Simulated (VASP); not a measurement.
Level of theory: PBEsol GGA, VASP's PBE PAW potentials (set 64) (plane waves; VASP). Each cell was relaxed at this level.

Without a dispersion term in the relaxation, distances and binding between the weakly bound layers, chains or molecules are unreliable, and so is what depends on them.

**Question.** Which of these has an unstable (imaginary) mode at Γ?
A) MgBr2, P-3m1 (164)
B) Al3GaN4, P-43m (215)
C) CdO, Fm-3m (225)
D) ZrPbO3, Pm-3m (221)

**Answer.** D, ZrPbO3, Pm-3m (221). Its optical Γ-point modes are 134i (×3), 69 (×3), 155 (×3), 555 (×3) cm⁻¹.
